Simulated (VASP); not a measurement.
These are LDA (Ceperley-Alder, Perdew-Zunger), VASP's LDA PAW potentials (set 64) (plane waves; VASP) values and carry that method's errors.

A VASP calculation is set up with these files.

File POSCAR:
```
CdF2
1
   -0.0000000000     2.4762680712     2.4762680712
    2.4762680712     0.0000000000     2.4762680712
    2.4762680712     2.4762680712    -0.0000000000
Cd F
1 2
Direct
  0.0000000000   1.0000000000   0.0000000000
  0.2500000000   0.2500000000   0.2500000000
  0.7500000000   0.7500000000   0.7500000000
```

**KPOINTS**
```
K-points
0
Gamma
8 8 8
0 0 0
```

INCAR:
```
SYSTEM = CdF2
PREC = Accurate
ENCUT = 620
EDIFF = 1E-6
NELM = 100
ALGO = Normal
LREAL = .FALSE.
LASPH = .TRUE.
ISMEAR = 0
SIGMA = 0.05
LMAXMIX = 4
LWAVE = .FALSE.
LCHARG = .FALSE.
IBRION = 2
ISIF = 3
NSW = 40
EDIFFG = -0.02
PSTRESS = 450
```

POTCAR, in this order: Cd F (LDA.64 set). Program: vasp_std.

Output

### OSZICAR
```
       N       E                     dE             d eps       ncg     rms          rms(c)
DAV:   1     0.232004741115E+03    0.23200E+03   -0.18363E+04  1018   0.188E+03
DAV:   2    -0.406939353222E+01   -0.23607E+03   -0.22980E+03  1044   0.431E+02
DAV:   3    -0.132913628947E+02   -0.92220E+01   -0.92019E+01  1106   0.977E+01
DAV:   4    -0.133380381780E+02   -0.46675E-01   -0.46666E-01  1101   0.661E+00
DAV:   5    -0.133382040082E+02   -0.16583E-03   -0.16583E-03  1093   0.363E-01    0.179E+01
DAV:   6    -0.119161038937E+02    0.14221E+01   -0.40894E+00  1317   0.353E+01    0.131E+01
DAV:   7    -0.119170921259E+02   -0.98823E-03   -0.59281E-01   994   0.885E+00    0.719E+00
DAV:   8    -0.119033348591E+02    0.13757E-01   -0.70146E-02   998   0.346E+00    0.438E-01
DAV:   9    -0.118996505514E+02    0.36843E-02   -0.17280E-02  1243   0.246E+00    0.135E-01
DAV:  10    -0.118997920229E+02   -0.14147E-03   -0.13629E-03   999   0.382E-01    0.491E-02
DAV:  11    -0.118997924169E+02   -0.39392E-06   -0.10343E-04  1049   0.122E-01    0.185E-02
DAV:  12    -0.118997943193E+02   -0.19025E-05   -0.31110E-05  1004   0.627E-02    0.118E-02
DAV:  13    -0.118997925976E+02    0.17217E-05   -0.45794E-06   912   0.330E-02    0.241E-03
DAV:  14    -0.118997926394E+02   -0.41758E-07   -0.16343E-06   651   0.133E-02
   1 F= -.33702666E+01 E0= -.33702666E+01  d E =-.337027E+01
```

### OUTCAR
```
------------------------ aborting loop because EDIFF is reached ----------------------------------------
  FORCE on cell =-STRESS in cart. coord.  units (eV):
  Direction    XX          YY          ZZ          XY          YZ          ZX
  --------------------------------------------------------------------------------------
  Total        8.5472949      8.5472949      8.5472949     -0.0000000     -0.0000000      0.0000000
  in kB      450.9374458    450.9374458    450.9374458     -0.0000000     -0.0000000      0.0000000
  external PRESSURE =       0.9374458 kB  Pullay stress =     450.0000000 kB
  volume of cell :       30.37
      direct lattice vectors                 reciprocal lattice vectors
     0.000000000  2.476268071  2.476268071    -0.201916750  0.201916750  0.201916750
     2.476268071  0.000000000  2.476268071     0.201916750 -0.201916750  0.201916750
     2.476268071  2.476268071  0.000000000     0.201916750  0.201916750 -0.201916750
 POSITION                                       TOTAL-FORCE (eV/Angst)
 -----------------------------------------------------------------------------------
      0.00000      0.00000      0.00000         0.000000      0.000000     -0.000000
      1.23813      1.23813      1.23813        -0.000000      0.000000      0.000000
      3.71440      3.71440      3.71440         0.000000     -0.000000     -0.000000
 -----------------------------------------------------------------------------------
    total drift:                                0.000000      0.000000      0.000000
  FREE ENERGIE OF THE ION-ELECTRON SYSTEM (eV)
  ---------------------------------------------------
  free  energy   TOTEN  =       -11.8997926394 eV

  energy  without entropy=      -11.8997926394  energy(sigma->0) =      -11.89979264
  enthalpy is  TOTEN    =        -3.3702665711 eV   P V=        8.5295260682

 reached required accuracy - stopping structural energy minimisation
```
(Selected blocks of OUTCAR.)

The compound is CdF2, held in the fluorite structure by symmetry. At this pressure that phase is hypothetical: fluorites turn to denser structures, such as the cotunnite type, when squeezed. It was relaxed first under an external pressure of 45 GPa.
